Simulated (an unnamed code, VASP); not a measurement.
## Two plane-wave programs on MgAlPS (an interface model)

```xyz
16
Lattice="3.9555 0.0000 0.0000 0.0000 5.5939 0.0000 0.0000 0.0000 15.5332" Properties=species:S:1:pos:R:3 pbc="T T T"
Al    0.0000   -0.0486    0.0486
Al    1.9777    2.6570    1.8981
Al    0.0000    5.4539    3.7669
Al    1.9777    2.7484    5.6164
P     1.9777    1.2541    0.0048
P     0.0000    4.0256    1.8610
P     1.9777    1.2286    3.8040
P     0.0000    4.0511    5.6602
Mg    0.0000    5.6513    7.5754
Mg    1.9777    2.9583    9.5790
Mg    0.0000    5.7553   11.6192
Mg    1.9777    2.8544   13.6228
S     1.9777    1.5213    7.5894
S     0.0000    4.3565    9.6382
S     1.9777    1.5596   11.5599
S     0.0000    4.3183   13.6087
```

Alike in both runs: functional LDA; k mesh 6 × 6 × 2; occupations gaussian, width 0.03 eV; no spin polarisation.

The unnamed code relaxed the structure, and its values are those at the end. VASP's run is a single point on that final structure, the one shown.

|  | VASP | unnamed code |
| --- | --- | --- |
| version | VASP 6.6.1 | unnamed code |
| potentials or method | VASP PAW LDA potentials, release 64 (Al, P, Mg, S) | scalar-relativistic, plane waves, PAW |
| plane-wave cutoff (eV) | 520 | 420 |
| valence electrons in the cell | 64 | 96 |

The unnamed code gave:

* gap on the k mesh at the Fermi level (eV): 1.84
* least direct gap on the mesh (eV): 1.84
* rms of the force components (eV/Å): 0.005

**Question.** Which values does VASP return?

**Answer.** gap on the k mesh at the Fermi level (eV): 1.84; least direct gap on the mesh (eV): 1.84; rms of the force components (eV/Å): 0.006.

The two sets of potentials don't hold the same shells in valence. The unnamed code warned: «pseudo_functional_mismatch».

A hybrid or GW would open this gap; LDA tends to underestimate it.

Time and hardware:

|  | unnamed code | VASP |
| --- | --- | --- |
| wall time | 72 s | not given |
| run on | 4 threads | 1 core |
| processor | Intel Xeon Platinum 8259CL (Skylake/Cascade Lake) | Intel Xeon Platinum 8375C (Ice Lake) |
| launch command | `dft run input.yaml --threads 4 --pin off --max-ram 10240MiB --backend cpu --events-out ev --progress --plain --runs-dir out` | `mpirun -np 1 vasp_std > vasp.out` |

Each time is that of a single run on a host shared with other jobs, which can slow it. The unnamed code's time covers its whole relaxation, of 4 steps. The unnamed code was a development build.
